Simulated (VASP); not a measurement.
Calculation: PBEsol GGA, VASP's PBE PAW potentials (set 64) (plane waves; VASP).

The input files of a VASP run:

KPOINTS:
```
Automatic mesh
0
Gamma
7 7 5
0 0 0
```

File KPOINTS_OPT:
```
k-points along high-symmetry lines
15
Line-mode
Reciprocal
  0.000000   0.000000   0.000000 ! GAMMA
  0.500000   0.500000   0.000000 ! S

  0.000000   0.000000   0.000000 ! GAMMA
  0.000000   0.000000   0.500000 ! Z

  0.000000   0.000000   0.000000 ! GAMMA
  0.500000   0.000000   0.000000 ! X

  0.000000   0.000000   0.000000 ! GAMMA
  0.000000   0.500000   0.000000 ! Y

  0.000000   0.000000   0.000000 ! GAMMA
  0.500000   0.000000   0.500000 ! U

  0.000000   0.000000   0.000000 ! GAMMA
  0.000000   0.500000   0.500000 ! T

  0.500000   0.500000   0.000000 ! S
  0.500000   0.500000   0.500000 ! R

  0.000000   0.000000   0.500000 ! Z
  0.500000   0.500000   0.500000 ! R
```

**INCAR**
```
LCHARG = .FALSE.
LASPH = .TRUE.   # aspherical one-centre terms
NELM = 100
SYSTEM = GaN
EDIFF = 1E-6
PREC = Accurate
GGA = PS
ENCUT = 520   # plane-wave cut-off (eV)
LWAVE = .TRUE.
ISIF = 2   # forces and stress, cell fixed
ISMEAR = 0
SIGMA = 0.05
LORBIT = 11   # lm-projected
LREAL = .FALSE.
ALGO = Normal   # blocked Davidson
LMAXMIX = 4   # l cut-off of mixed one-centre charges
```

POSCAR:
```
GaN
4.5394910
  0.6864949382   0.0000000000   0.0000000000
  0.0000000000   0.7005050390   0.0000000000
  0.0000000000   0.0000000000   1.0000000874
Ga N
2 2
direct
  0.0000000000   0.0000000000   0.9984506442
  0.5000000000   0.5000000000   0.4984506442
  0.5000000000   0.0000000000   0.2515493558
  0.0000000000   0.5000000000   0.7515493558
```

POTCAR, in this order: Ga_d N (PBE.64 set). Program: vasp_std.

The resulting files:

File OSZICAR:
```
       N       E                     dE             d eps       ncg     rms          rms(c)
DAV:   1     0.255800730405E+03    0.25580E+03   -0.18616E+04  2310   0.301E+03
DAV:   2     0.230023982320E+01   -0.25350E+03   -0.24532E+03  2348   0.501E+02
DAV:   3    -0.287227693455E+02   -0.31023E+02   -0.30685E+02  2508   0.148E+02
DAV:   4    -0.298793612047E+02   -0.11566E+01   -0.11531E+01  2824   0.307E+01
DAV:   5    -0.299019398104E+02   -0.22579E-01   -0.22572E-01  2506   0.366E+00    0.103E+01
DAV:   6    -0.262041424951E+02    0.36978E+01   -0.13163E+01  3870   0.577E+01    0.312E+00
DAV:   7    -0.262742406134E+02   -0.70098E-01   -0.15275E+00  2142   0.100E+01    0.263E+00
DAV:   8    -0.262509555724E+02    0.23285E-01   -0.29176E-01  3768   0.800E+00    0.958E-01
DAV:   9    -0.262265901260E+02    0.24365E-01   -0.11543E-01  3674   0.588E+00    0.288E-01
DAV:  10    -0.262273976569E+02   -0.80753E-03   -0.58314E-03  2336   0.795E-01    0.113E-01
DAV:  11    -0.262273300368E+02    0.67620E-04   -0.76355E-04  3298   0.557E-01    0.164E-02
DAV:  12    -0.262273371573E+02   -0.71205E-05   -0.13436E-04  2398   0.855E-02    0.117E-02
DAV:  13    -0.262273355432E+02    0.16141E-05   -0.19411E-05  3048   0.953E-02    0.247E-03
DAV:  14    -0.262273356694E+02   -0.12626E-06   -0.19970E-06  1758   0.242E-02
   1 F= -.26227336E+02 E0= -.26227336E+02  d E =-.426101E-14
       N       E                     dE             ncg
       N       E                     dE             ncg
       N       E                     dE             ncg
```

File OUTCAR:
```
------------------------ aborting loop because EDIFF is reached ----------------------------------------
  FORCE on cell =-STRESS in cart. coord.  units (eV):
  Direction    XX          YY          ZZ          XY          YZ          ZX
  --------------------------------------------------------------------------------------
  Total        1.6856108     -0.0969046      0.0699089      0.0000000      0.0000000      0.0000000
  in kB       60.0340687     -3.4513176      2.4898497      0.0000000      0.0000000      0.0000000
  external PRESSURE =      19.6908669 kB  Pullay stress =       0.0000000 kB
  volume of cell :       44.99
      direct lattice vectors                 reciprocal lattice vectors
     3.116337593  0.000000000  0.000000000     0.320889496  0.000000000  0.000000000
     0.000000000  3.179936320  0.000000000     0.000000000  0.314471706  0.000000000
     0.000000000  0.000000000  4.539491397     0.000000000  0.000000000  0.220288996
  FREE ENERGIE OF THE ION-ELECTRON SYSTEM (eV)
  ---------------------------------------------------
  free  energy   TOTEN  =       -26.2273356694 eV

  energy  without entropy=      -26.2273356694  energy(sigma->0) =      -26.22733567

 total charge

# of ion       s       p       d       tot
------------------------------------------
    1        0.795   0.925  10.189  11.909
    2        0.795   0.925  10.189  11.909
    3        1.217   2.517   0.000   3.734
    4        1.217   2.517   0.000   3.734
--------------------------------------------------
tot          4.024   6.883  20.378  31.285
```
(Selected blocks of OUTCAR.)

The compound is GaN in the zinc blende structure, a metastable form; wurtzite is the usual one. This cell is a film held at an in-plane strain of -2 % and +0 %.
